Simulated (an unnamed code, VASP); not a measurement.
**Two plane-wave programs on Si4Cl**

```
Si Cl
1.0
    -2.82565    2.82565    2.82565
     2.82565   -2.82565    2.82565
     2.82565    2.82565   -2.82565
Si Cl
4 1
Direct
  0.00000 0.00000 0.50000
  0.50000 0.00000 0.00000
  0.00000 0.50000 0.00000
  0.50000 0.50000 0.50000
  0.00000 0.00000 0.00000
```

Change from the starting cell: species swapped into the Hg4Pt type (Im-3m, No. 229).

Alike in both runs: task relaxation of cell and atoms; functional PBE; k mesh 4 × 4 × 4; occupations gaussian, width 0.1 eV; no spin polarisation.

```csv
,VASP,unnamed code
version,VASP 6.6.1,unnamed code
potentials or method,"VASP PAW PBE potentials, release 64 (Si, Cl)","scalar-relativistic, plane waves, PAW"
plane-wave cutoff (eV),600,420
valence electrons in the cell,23,23
```

|  | VASP | unnamed code | unnamed code less VASP |
| --- | --- | --- | --- |
| gap on the k mesh at the Fermi level, each at its own relaxed structure (eV) | none | none | - |
| relaxed volume (Å³/atom) | 19.92 | 19.71 | -0.208 |
| relaxed cell length with the largest relative difference (Å) | 5.058 | 5.040 | -0.0176 |
| energy change over the relaxation (meV/atom) | -28 | -26 | +2.1 |

A gap of «none» marks a metal or a gap that the smearing closes.

Caveats: the k mesh is coarse (spacing up to 0.39 Å⁻¹), so the values aren't converged; an odd number of electrons without spin polarisation forces a metal; a magnetic or distorted state may lie lower.

How long it took:

|  | VASP | unnamed code |
| --- | --- | --- |
| wall time | not given | 2.5 s |
| run on | 1 core | 1 thread |
| processor | AMD EPYC 9R45 (Zen 5) | Intel Xeon 6975P-C (Granite Rapids) |
| launch command | `mpirun -np 1 vasp_std > vasp.out` | `dft run input.yaml --threads 1 --pin off --max-ram 2560MiB --backend cpu --events-out ev --progress --plain --runs-dir out` |

Each time is that of a single run on a host shared with other jobs, which can slow it. The unnamed code's time covers its whole relaxation, of 4 steps. The unnamed code was a development build. These times show the scale of the cost.
